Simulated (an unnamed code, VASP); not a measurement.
# CrSeS (2H-CrSSe, 1 layer): VASP beside the unnamed code, part 2 of 2

Aim: how closely do two programs agree when they are given the same cell, functional and k mesh? The structure shown is the end of the unnamed-code relaxation below.

VASP 6.6.1 and the unnamed code.

So far: The starting structure; the unnamed code: relaxation, PBE.

### Step 3. VASP: single point, PBE

Level of this step: PBE, no spin polarisation; plane waves and PAW (Se, Cr_pv, S) (VASP).

The same cell, functional, mesh and smearing now go to VASP, with its own data sets.

Lines of VASP's logs that name or quote its potential files are left out.

INCAR

```
SYSTEM = CrSeS
PREC = Accurate
ENCUT = 500
EDIFF = 1E-06
NELM = 120
ISMEAR = -1
SIGMA = 0.05
LREAL = .FALSE.
ALGO = Normal
GGA = PE
NBANDS = 18
LASPH = .TRUE.
LORBIT = 11
LWAVE = .FALSE.
LCHARG = .FALSE.
ISIF = 2
LDIPOL = .TRUE.
IDIPOL = 3
DIPOL = 0.5 0.5 0.502
LVHAR = .TRUE.
GGA_COMPAT = .FALSE.
EFERMI = MIDGAP
NELMDL = -8
```

POSCAR

```
CrSeS
1.0
    3.1265747844      0.0000000000      0.0000000000
   -1.5632873922      2.7076931901      0.0000000000
    0.0000000000      0.0000000000     20.1484613491
Se Cr S
1 1 1
Direct
    0.3333333333      0.6666666667      0.4248968300
    0.0000000000      0.0000000000      0.5049676552
    0.3333333333      0.6666666667      0.5758010093
```

KPOINTS

```
Automatic mesh
0
Gamma
12 12 1
0 0 0
```

PAW data sets: Se, Cr_pv and S (PBE family, release 64).

Command:

```bash
$ mpirun -np 1 vasp_std
```

Numbers of over 12 decimals in the logs are rounded to 6 here.

The program printed:

```text
[banner, memory and clock lines left out]
running    1 mpi-ranks, on    1 nodes
 distrk:  each k-point on    1 cores,    1 groups
 distr:  one band on    1 cores,    1 groups

 POSCAR found type information on POSCAR SeCrS
 POSCAR found :  3 types and       3 ions
 LDA part: xc-table for (Slater+PW92), standard interpolation
 POSCAR, INCAR and KPOINTS ok, starting setup
 FFT: planning ... GRIDC
 FFT: planning ... GRID_SOFT
 FFT: planning ... GRID
 WAVECAR not read
 entering main loop
       N       E                     dE             d eps       ncg     rms          rms(c)
DAV:   1     0.158989955170E+03    0.15899E+03   -0.11723E+04   844   0.104E+03
DAV:   2    -0.683510793343E+01   -0.16583E+03   -0.16248E+03   850   0.255E+02
DAV:   3    -0.214187820840E+02   -0.14584E+02   -0.14480E+02   842   0.728E+01
DAV:   4    -0.217902244083E+02   -0.37144E+00   -0.37114E+00   904   0.124E+01
DAV:   5    -0.217994354422E+02   -0.92110E-02   -0.92108E-02  1006   0.173E+00
DAV:   6    -0.217995272433E+02   -0.91801E-04   -0.91800E-04   936   0.177E-01
DAV:   7    -0.217995300042E+02   -0.27609E-05   -0.27608E-05  1064   0.254E-02
DAV:   8    -0.217995300577E+02   -0.53515E-07   -0.53422E-07   672   0.326E-03    0.187E+01
DAV:   9    -0.289774949260E+02   -0.71780E+01   -0.13378E+02   742   0.757E+01    0.339E+01
DAV:  10    -0.191610830638E+02    0.98164E+01   -0.88404E+01   852   0.780E+01    0.728E+00
DAV:  11    -0.189448987617E+02    0.21618E+00   -0.34296E+00   736   0.116E+01    0.351E+00
DAV:  12    -0.188626896724E+02    0.82209E-01   -0.32779E-01   792   0.387E+00    0.185E+00
DAV:  13    -0.188483479342E+02    0.14342E-01   -0.60853E-02   818   0.174E+00    0.377E-01
DAV:  14    -0.188481417598E+02    0.20617E-03   -0.61560E-03   882   0.588E-01    0.263E-01
[...]
DAV:  20    -0.188482294115E+02   -0.12910E-03   -0.50887E-05   746   0.365E-02    0.914E-03
DAV:  21    -0.188482592771E+02   -0.29866E-04   -0.18881E-06   728   0.834E-03    0.416E-03
DAV:  22    -0.188482962352E+02   -0.36958E-04   -0.18520E-06   660   0.471E-03    0.300E-03
DAV:  23    -0.188483002616E+02   -0.40264E-05   -0.41225E-07   536   0.511E-03    0.107E-03
DAV:  24    -0.188483050921E+02   -0.48305E-05   -0.10789E-06   664   0.400E-03    0.110E-03
DAV:  25    -0.188483096006E+02   -0.45086E-05   -0.88642E-08   534   0.130E-03    0.105E-03
DAV:  26    -0.188483143171E+02   -0.47165E-05   -0.24027E-07   594   0.207E-03    0.750E-04
DAV:  27    -0.188483153088E+02   -0.99170E-06   -0.18696E-08   456   0.879E-04
   1 F= -.18848315E+02 E0= -.18848306E+02  d E =-.189821E-04
```

OUTCAR, selected parts (step 3):

```text
ion  position               nearest neighbor table
   1  0.333  0.667  0.425-   2 2.42   2 2.42   2 2.42
   2  0.000  0.000  0.505-   3 2.30   3 2.30   3 2.30   1 2.42   1 2.42   1 2.42
   3  0.333  0.667  0.576-   2 2.30   2 2.30   2 2.30

  LATTYP: Found a hexagonal cell.
 ALAT       =     3.1265747844
 C/A-ratio  =     6.4442601692

 Subroutine GETGRP returns: Found  6 space group operations
 (whereof  6 operations were pure point group operations)

The static configuration has the point symmetry C_3v.

 Found     19 irreducible k-points:

   k-points           NKPTS =     19   k-points in BZ     NKDIM =     19   number of bands    NBANDS=     18

   dimension x,y,z NGX =    24 NGY =   24 NGZ =  150
   dimension x,y,z NGXF=    48 NGYF=   48 NGZF=  300

   ENCUT  =  500.0 eV  36.75 Ry    6.06 a.u.   5.70  5.70 36.74*2*pi/ulx,y,z

   NELECT =      24.0000    total number of electrons

 k-points in reciprocal lattice and weights: Automatic mesh
   0.00000000  0.00000000  0.00000000       0.007
   0.08333333  0.00000000  0.00000000       0.042
   0.16666667  0.00000000  0.00000000       0.042
   0.25000000  0.00000000  0.00000000       0.042
   0.33333333  0.00000000  0.00000000       0.042
   0.41666667  0.00000000  0.00000000       0.042
   0.50000000  0.00000000  0.00000000       0.021
   0.08333333  0.08333333  0.00000000       0.042
   0.16666667  0.08333333  0.00000000       0.083
[...]
0.33333333  0.25000000  0.00000000       0.083
   0.33333333  0.33333333  0.00000000       0.014

 dipolmoment           0.000000      0.000000      0.037891 electrons x Angstroem

 average (electrostatic) potential at core
       1 -60.3758       2 -78.6807       3 -93.3954

 E-fermi :  -1.5966

 k-point     1 :       0.0000    0.0000    0.0000
  band No.  band energies     occupation
    ...
      8      -3.9653      2.00000
      9      -3.9653      2.00000
     10      -2.9400      2.00000
     11      -2.9400      2.00000
     12      -2.0378      1.99971
     13       0.6709      0.00000
     14       0.6709      0.00000
     15       1.0760      0.00000
     16       1.0760      0.00000
     17       2.5734      0.00000
    ...

 k-point     2 :       0.0833    0.0000    0.0000
  band No.  band energies     occupation
    ...
      8      -3.9631      2.00000
      9      -3.9240      2.00000
     10      -3.0439      2.00000
     11      -2.9901      2.00000
     12      -2.0571      1.99980
     13       0.3934      0.00000
     14       0.5593      0.00000
     15       0.6557      0.00000
     16       0.9695      0.00000
     17       2.7324      0.00000
    ...

 k-point     3 :       0.1667    0.0000    0.0000
  band No.  band energies     occupation
    ...
      8      -4.3099      2.00000
      9      -3.8587      2.00000
     10      -3.2446      2.00000
     11      -3.1811      2.00000
     12      -2.1893      1.99999
     13      -0.2767      0.00000
     14       0.0326      0.00000
     15       0.3359      0.00000
     16       0.9840      0.00000
     17       3.1451      0.00000
    ...

  Total       -0.0398700     -0.0398700     -0.0320837      0.0000000      0.0000000      0.0000000
  in kB       -0.3744955     -0.3744955     -0.3013593      0.0000000      0.0000000      0.0000000
  external PRESSURE =      -0.3501168 kB  Pullay stress =       0.0000000 kB

  energy-cutoff  :      500.00
  volume of cell :      170.57
      direct lattice vectors                 reciprocal lattice vectors
     3.126574784  0.000000000  0.000000000     0.319838823  0.184659031  0.000000000
    -1.563287392  2.707693190  0.000000000     0.000000000  0.369318061  0.000000000
     0.000000000  0.000000000 20.148461349     0.000000000  0.000000000  0.049631581

 POSITION                                       TOTAL-FORCE (eV/Angst)
 -----------------------------------------------------------------------------------
     -0.00000      1.80513      8.56102         0.000000      0.000000     -0.013209
      0.00000      0.00000     10.17432        -0.000000      0.000000      0.031968
     -0.00000      1.80513     11.60150        -0.000000      0.000000     -0.018759
 -----------------------------------------------------------------------------------
    total drift:                                0.000000     -0.000000     -0.000214

  FREE ENERGIE OF THE ION-ELECTRON SYSTEM (eV)
  ---------------------------------------------------
  free  energy   TOTEN  =       -18.8483153088 eV

  energy  without entropy=      -18.8482963267  energy(sigma->0) =      -18.84830582

 vacuum level on the upper side and lower side of the slab         3.925         3.115

 total charge
# of ion       s       p       d       tot
------------------------------------------
    1        1.487   2.306   0.065   3.857
    2        0.313   6.347   4.270  10.929
    3        1.368   2.312   0.000   3.680
--------------------------------------------------
tot          3.168  10.964   4.334  18.466

[... 3 further parts left out ...]
```

This run has no spin polarisation, so a moment on Cr, if there is one, isn't seen.

### Step 4. Side by side

Known differences besides the potentials themselves: the data sets hold 36 valence electrons in the unnamed code (on its default PAW (the set named soft_2) files) and 24 in VASP; the cutoff is 420 eV in the unnamed code and 500 eV in VASP; the unnamed code's pressure holds a Pulay correction, VASP's none. Total energies have different zeros and are not compared.

The two programs side by side:

```csv
quantity,unnamed code,VASP,difference
pressure (GPa),0.00,-0.04,+0.04
gap on the k mesh (eV),0.831,0.831,-0.001
```

The largest component of a force difference here is 32 meV/Å. A gap on the mesh is an upper bound, since the band edges may lie between its points. Where the cell holds vacuum, a pressure given here is an average over it and none of the material.

### Step 5. What came out

* r.m.s. force difference (single point, PBE): 13 meV/Å

**Reading.** The r.m.s. force difference is 13 meV/Å (single point, PBE), beyond the 12 meV/Å picked in this series as the mark of a large difference. The data sets hold unlike numbers of valence electrons (36 in the unnamed code and 24 in VASP), so part of the differences may come from the potentials. What causes the difference of the single point, PBE pair stays open here. How closely two codes agree says nothing of how well the functional describes the real material.

[Lines on the potential files, build, host, timing and source positions are cut from VASP's logs without a mark.]

[Logs are printed without paths, hosts, clocks, repeated set-up lines and the standing remarks that a program may print on its own settings, such as how far it seeks lower states.]

[Hosts, paths, dates, database ids (printed as entryN), source tags and the programs' standing remarks are cut or masked in the printed files.]

[VASP runs that did not converge can be left out without a line of their own.]
